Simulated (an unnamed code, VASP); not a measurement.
# SiC: VASP beside the unnamed code

Aim: how closely do two programs agree when they are given the same cell, functional and k mesh? The cell is taken from a series of runs on this material, whose earlier steps may have relaxed, scaled, displaced or heated it; both programs get it as it stands.

Method: plane waves, with VASP 6.6.1 beside it; PBE, in the unnamed code.

### Step 1. The starting structure

The structure is cubic, space group Fm-3m (No. 225). The conventional cell has a = 4.056 Å, b = 4.056 Å, c = 4.056 Å, α = 90.00°, β = 90.00°, γ = 90.00°. Si has 6 C at 2.03 Å nearest. Nearest to C lie 6 Si at 2.03 Å. Farther neighbours are not listed.

As a file:

```cif
data_structure
_symmetry_space_group_name_H-M 'P 1'
_symmetry_Int_Tables_number 1
_cell_length_a 2.8681
_cell_length_b 2.8681
_cell_length_c 2.8681
_cell_angle_alpha 60.000
_cell_angle_beta 60.000
_cell_angle_gamma 60.000
_cell_volume 16.68
loop_
_atom_site_label
_atom_site_type_symbol
_atom_site_fract_x
_atom_site_fract_y
_atom_site_fract_z
_atom_site_occupancy
Si1 Si 0.00000 0.00000 0.00000 1
C2 C 0.50000 0.50000 0.50000 1
```

### Step 2. The unnamed code: zone-centre phonons, PBE

The unnamed code runs on its PAW soft_1 files.

Second derivatives magnify differences that forces hide, and they need a tight electronic threshold.

File input.yaml:

```yaml
crystal:
  lattice:
    - [0.0, 2.0280444018, 2.0280444018]
    - [2.0280444018, 0.0, 2.0280444018]
    - [2.0280444018, 2.0280444018, 0.0]
  atoms:
    - { symbol: Si, position: [0.0, 0.0, 0.0] }
    - { symbol: C, position: [0.5, 0.5, 0.5] }
kpoints:
  mp_grid: { grid: [20, 20, 20] }
hamiltonian:
  xc: pbe
  pseudopotentials: { kind: paw, paw: { folder: soft_1 } }
scf:
  occupations: { method: methfessel_paxton, width: 0.2 }
output:
  eigenvalues: true
phonons:
  method: dfpt
  qmesh: [4, 4, 4]
  temperatures: { t_max: 1000, t_step: 50 }
  qpath:
    path:
      - [[0.0, 0.0, 0.0], [0.5, 0.0, 0.5], [0.625, 0.25, 0.625]]
      - [[0.375, 0.375, 0.75], [0.0, 0.0, 0.0], [0.5, 0.5, 0.5], [0.5, 0.25, 0.75], [0.5, 0.0, 0.5]]
    npoints: 10
```

On the command line:

```console
> dft run input.yaml --threads 4 --pin off --max-ram 10240MiB --backend cpu --events-out ev --progress --plain --runs-dir out
```

Numbers of over 12 decimals in the logs are rounded to 6 here.

What it wrote:

```text
Engine: dft, aarch64-unknown-linux-gnu
Pseudopotentials: kind: paw
Pseudopotential: Si, paw, valence charge 4, recommended cutoff 420 eV (normal), soft_1/Si.paw
Pseudopotential: C, paw, valence charge 4, recommended cutoff 420 eV (normal), soft_1/C.paw
Functional definition: PBE
  parameter kappa = 0.804
  parameter beta = 0.066725
  exchange = pbe_x(kappa = kappa, mu = beta*pi^2/3)
  correlation = pbe_c(beta = beta)
Crystal: 2 atoms, lattice volume = 16.683 Å³
Basis set: ecut = 420 eV, 331 PW (Γ), exchange–correlation on 40×40×40 points (8 copies of the dense FFT grid, shifted against one another)
Bands: 8, of which v1, the nominal top of the filled ones, is band 4 counted from 1 (3 counted from 0)
Symmetry: 48 space group operations
k-points: 256 of 8000
Non-local potential: Si, projectors of the file, l = 0: 2, l = 1: 2, l = 2: 1
Non-local potential: C, projectors of the file, l = 0: 2, l = 1: 2, l = 2: 1
PAW form: soft (Blöchl's): semilocal exchange-correlation on the pseudo side does not see the compensation charge
PAW one-centre angular grid: Si, 110 points (default); XC on 64 Gauss nodes
PAW one-centre angular grid: C, 110 points (default); XC on 64 Gauss nodes
Initial density: superposition of atomic densities (chi_scale 0.1, normalization cell, long waves kept (reshape's long-wave potential 0.00 eV rms))
Initial wavefunctions: pseudopotential atomic-orbital guess
Functional: x = pbe(κ = 0.804, μ = 0.219515), c = pbe(β = 0.066725)
SCF iter   1: F=—  HF=-886.786577 eV  |F-HF|=—  |Δ(HF+E_count)|=         —  Δρ=1.34e-1  dr2=3.51e0  ethr=3.10e-3  ⟨swp⟩=4.8  Hψ=15127  notcnv=0
preconditioner: auto → none  [insulator: Δε(μ)=0.474 eV  Ē_g=15.404 eV  σ=0.200 eV  W_gap=0.80  n_scr=0 (ndim 8)  ℏωp=25.7 eV  f_vac=0.000  D(μ)=0.05/eV (n_scr^D=0)  ε∞_Penn≈3.8]
SCF iter   2: F=—  HF=-885.727486 eV  |F-HF|=—  |Δ(HF+E_count)|=    1.06e0  S|Δr|=    0.00e0  Δρ=4.26e-2  dr2=1.88e-1  ethr=3.10e-3  ⟨swp⟩=3.0  Hψ=6990  notcnv=0
SCF iter   3: F=—  HF=-885.683994 eV  |F-HF|=—  |Δ(HF+E_count)|=   4.35e-2  S|Δr|=    0.00e0  Δρ=1.61e-2  dr2=1.89e-2  ethr=2.36e-3  ⟨swp⟩=2.6  Hψ=3967  notcnv=0
SCF iter   4: F=—  HF=-885.687022 eV  |F-HF|=—  |Δ(HF+E_count)|=   3.03e-3  S|Δr|=    0.00e0  Δρ=6.96e-4  dr2=6.55e-5  ethr=2.36e-4  ⟨swp⟩=1.7  Hψ=2464  notcnv=0
SCF iter   5: F=—  HF=-885.687015 eV  |F-HF|=—  |Δ(HF+E_count)|=   6.97e-6  S|Δr|=    0.00e0  Δρ=7.98e-5  dr2=3.09e-7  ethr=8.19e-7  ⟨swp⟩=2.4  Hψ=3068  notcnv=0
SCF iter   6: F=—  HF=-885.687015 eV  |F-HF|=—  |Δ(HF+E_count)|=   8.56e-7  S|Δr|=    0.00e0  Δρ=9.70e-6  dr2=4.77e-9  ethr=3.87e-9  ⟨swp⟩=2.1  Hψ=3061  notcnv=0
SCF iter   7: F=-885.687015 eV  HF=-885.687015 eV  |F-HF|=1.36e-12  |Δ(HF+E_count)|=   6.65e-9  S|Δr|=    0.00e0  Δρ=3.09e-7  dr2=7.83e-12  ethr=1.00e-12  ⟨swp⟩=5.6  Hψ=14011  notcnv=0
the search or the solves at the SCF's close seem to have found levels that the self-consistency loop had missed (the run counts 1). By its estimate they hold under 1e-12 electrons; where the run keeps them, the occupations were computed again with them
SCF 1 converged in 7 iterations: F = -885.687015 eV  dr2 = 7.83e-12
  greatest PAW one-centre occupation: 0.647 electrons in one spin orbital (limit 2), on the C atom at site 1 (counted from 0), in its partial waves of l = 0
Initial density: read from a saved state, or passed on in memory by an earlier SCF of this step, an earlier step, the calling program or the single point that the run made first
iter 1 solved again at ethr=1.15e-8 eV; its pass at ethr=3.10e-3 eV (dr2=9.21e-7 eV) is discarded
SCF iter   1: F=—  HF=-885.687015 eV  |F-HF|=—  |Δ(HF+E_count)|=         —  Δρ=3.47e-7  dr2=9.57e-12  ethr=1.15e-8  ⟨swp⟩=3.2  Hψ=22689  notcnv=0
eigensolver tolerance schedule: the retry pair's looser diagonalisation over-reported the residual by 96267.46 of it (diagonalisation noise at 0.56 of the residual, at the tolerance the schedule requests for it); recorded, not acted on — ethr = c·dr2/N_el stays at c = 1.0e-1
preconditioner: auto → none  [metal: Δε(μ)=0.021 eV  Ē_g=14.977 eV  σ=0.200 eV  W_gap=0.09  n_scr=0 (ndim 8)  ℏωp=25.7 eV  f_vac=0.000  D(μ)=0.35/eV (n_scr^D=0)]
SCF iter   2: F=-885.687015 eV  HF=-885.687015 eV  |F-HF|=5.68e-13  |Δ(HF+E_count)|=  7.85e-10  S|Δr|=    0.00e0  Δρ=1.39e-7  dr2=1.60e-12  ethr=1.00e-12  ⟨swp⟩=5.0  Hψ=9099  notcnv=0
SCF 2 converged in 2 iterations: F = -885.687015 eV  dr2 = 1.60e-12
phonons: the bands overlap, so this run is a metal and interpolates without the dipole-dipole term. If the crystal is really an insulator or semiconductor, its LO-TO splitting is missing
NSCF: frozen V_eff on 256 k-points
NSCF: frozen V_eff on 641 k-points
DFPT response loops at q = (0, 0, 0) (fractional): preconditioner auto → Kerker (q_TF=auto, 2.414 Å⁻¹) (partly filled bands, converged f_vac=0.000); β = 1.00, the filter's whole step (`scf.mixing.beta` (0.50) is not read by the response loops under this deck's `scf.mixing.preconditioner`; to damp them name `kerker` or `kerker_dos`, under which they read `scf.mixing.beta`, and type it under 1.00, their step now; both keys bind the ground state too); Broyden in place of MSR1
NSCF: frozen V_eff on 8400 k-points
DFPT response loops at q = (0, 0, 0.25) (fractional): mixed as the last ones told, above
NSCF: frozen V_eff on 4224 k-points
DFPT response loops at q = (0, 0, -0.5) (fractional): mixed as the last ones told, above
NSCF: frozen V_eff on 4420 k-points
DFPT response loops at q = (0, 0.25, 0.25) (fractional): mixed as the last ones told, above
NSCF: frozen V_eff on 16000 k-points
DFPT response loops at q = (0, 0.25, -0.5) (fractional): mixed as the last ones told, above
NSCF: frozen V_eff on 8400 k-points
DFPT response loops at q = (0, 0.25, -0.25) (fractional): mixed as the last ones told, above
NSCF: frozen V_eff on 2332 k-points
DFPT response loops at q = (0, -0.5, -0.5) (fractional): mixed as the last ones told, above
NSCF: frozen V_eff on 4420 k-points
DFPT response loops at q = (0.25, -0.5, -0.25) (fractional): mixed as the last ones told, above
SCF converged after 7 iterations
Stability not checked: this state was not tested for a lower state beside it, because cold or Methfessel-Paxton smearing, or corrected tetrahedra, fill the levels in a way that the test cannot read (fill_not_monotonic; see scf.lower_state_search)
Free energy (F): -885.687015 eV
Harris-Foulkes:  -885.687015 eV  (|F-HF|=1.36e-12)
Internal energy: -885.686593 eV  (E = F + TS)
E sigma→0 (E₀):  -885.686910 eV
Entropy (-TS):   -0.000423 eV (-0.211 meV/atom)
Fermi energy:    13.962728 eV
--- Per-component energies (eV) ---
  E_band       = 54.480332
  E_kinetic    = 136.745944
  E_local      = -44.595441  (includes V_loc(G=0)·N_el)
  E_nonlocal   = 43.179409
  E_hartree    = 19.230278
  E_xc         = -106.542133
  E_vxc        = -110.095744  (∫ρ·V_xc dr)
  E_paw        = -611.375836  (= ΣΔE_a)
  E_vpaw       = -9.214442  (= ΣTr[D̂ρ^β])
  E_aug_tail   = 0.000049  (compensation charges beyond the density's cutoff)
  E_ewald      = -322.328863
  E_smearing   = -0.000423  (= −TS)
  E_closure    = -0.000000  (closes the sum)
  Σ components = -885.687015   (vs F -885.687015, Δ=0.00e0)
--- Band table (eV; the first three rows and the last of 256) ---
  k-point 0: bands = ["-4.3767", "14.0204", "14.0204", "14.0204", "21.3835", "22.9605", "22.9605", "22.9605"]
  k-point 1: bands = ["-4.3161", "13.6704", "13.9822", "13.9822", "21.5142", "22.8531", "23.0687", "23.0687"]
  k-point 2: bands = ["-4.1346", "12.7468", "13.8767", "13.8767", "21.5908", "22.8946", "23.2823", "23.2823"]
  k-point 255: bands = ["3.1935", "6.1555", "6.1555", "6.9183", "18.6254", "21.9023", "23.7933", "23.7933"]
--- Phonons (Γ-DFPT): 2 representative perturbations + reference (Σ response iterations 6) ---
  ASR residual: 1.035e-4 → 0.000e0 eV/Å²; symmetrization residual: 1.320e-8 eV/Å²
  ASR residual per site (eV/Å²): 1.04e-4 8.71e-5
  Γ frequencies (cm⁻¹): 0.00 0.00 0.00 386.27 386.27 386.27
--- Phonons (arbitrary-q DFPT): 8 irreducible q on the 4×4×4 mesh ---
  q = [0.0000, 0.0000, 0.0000] (star 1, of the zone-centre solve; hermiticity 5.72e-9, symmetrization 6.54e-15): -0.00 -0.00 -0.00 386.27 386.27 386.27
  q = [0.0000, 0.0000, 0.2500] (star 8, 2 solved perturbations on 4200 of 8000 k-point pairs; hermiticity 1.14e-8, symmetrization 9.57e-11): 194.00 194.00 362.70 362.70 432.67 765.74
  q = [0.0000, 0.0000, -0.5000] (star 4, 2 solved perturbations on 2112 of 8000 k-point pairs; hermiticity 5.98e-9, symmetrization 2.84e-9): 271.04 271.04 355.52 355.52 657.82 787.94
  q = [0.0000, 0.2500, 0.2500] (star 6, 4 solved perturbations in 6840 linear systems a pass and spin channel, the states on 2210 of 8000 k-point pairs; hermiticity 7.10e-9, symmetrization 3.24e-15): 242.50 242.50 356.50 478.99 478.99 733.66
  q = [0.0000, 0.2500, -0.5000] (star 24, 4 solved perturbations in 24400 linear systems a pass and spin channel, the states on 8000 of 8000 k-point pairs; hermiticity 6.17e-9, symmetrization 4.52e-10): 264.00 326.07 445.54 451.71 604.34 743.97
  q = [0.0000, 0.2500, -0.2500] (star 12, 4 solved perturbations in 12820 linear systems a pass and spin channel, the states on 4200 of 8000 k-point pairs; hermiticity 1.27e-8, symmetrization 1.45e-9): 252.32 340.35 366.90 456.07 606.17 757.54
  q = [0.0000, -0.5000, -0.5000] (star 3, 4 solved perturbations in 3614 linear systems a pass and spin channel, the states on 1166 of 8000 k-point pairs; hermiticity 3.05e-8, symmetrization 8.09e-11): 232.87 232.87 403.73 497.05 497.05 683.93
  q = [0.2500, -0.5000, -0.2500] (star 6, 4 solved perturbations in 6652 linear systems a pass and spin channel, the states on 2210 of 8000 k-point pairs; hermiticity 8.18e-9, symmetrization 3.52e-10): 322.13 375.48 375.48 613.79 665.47 665.47
  sum rule: each row above includes the acoustic sum rule's correction from the zone centre's row sums; it moved no ω² by more than (1.40 cm⁻¹)²
  mesh force constants: q→R imaginary residual 2.63e-18; ASR residual 1.035e-4 → 0.000e0 eV/Å²; symmetrization residual 1.243e-14 eV/Å²
  interpolated dispersion: 62 rows × 6 modes
  density of states and harmonic sums: on the 28×28×28 q-mesh, interpolated from the force constants of a 4×4×4 supercell (no non-analytic term)
  largest difference from the sums on the solved wave vectors: F 5.01e-3 eV, S 9.04e-6 and C_V 4.02e-6 eV/K
  zero-point energy: 0.168033 eV/cell   skipped modes (ω ≤ 0): 3   left out of the sums: 2.28e-5 of the cell's modes: C_V's classical limit lies that fraction below 3 k_B per atom; for a crystal, a wire or a layer, F and S can be off by more, and a phonons.interpolated_qmesh denser along its periods is the remedy for the sampling
```

The job ended after 3.1 min (4 threads of Arm Neoverse V1, shared host; peak memory 2.8 GiB).

The column dr2 measures how far the density is from self-consistency, as an energy; F and HF (Harris–Foulkes) agree once it is small.

(Part 1 of 2 ends here.)

[Lines on the potential files, build, host, timing and source positions are cut from VASP's logs without a mark.]

[Logs are printed without paths, hosts, clocks, repeated set-up lines and the standing remarks that a program may print on its own settings, such as how far it seeks lower states.]

[Hosts, paths, dates, database ids (printed as entryN), source tags and the programs' standing remarks are cut or masked in the printed files.]

[VASP runs that did not converge can be left out without a line of their own.]
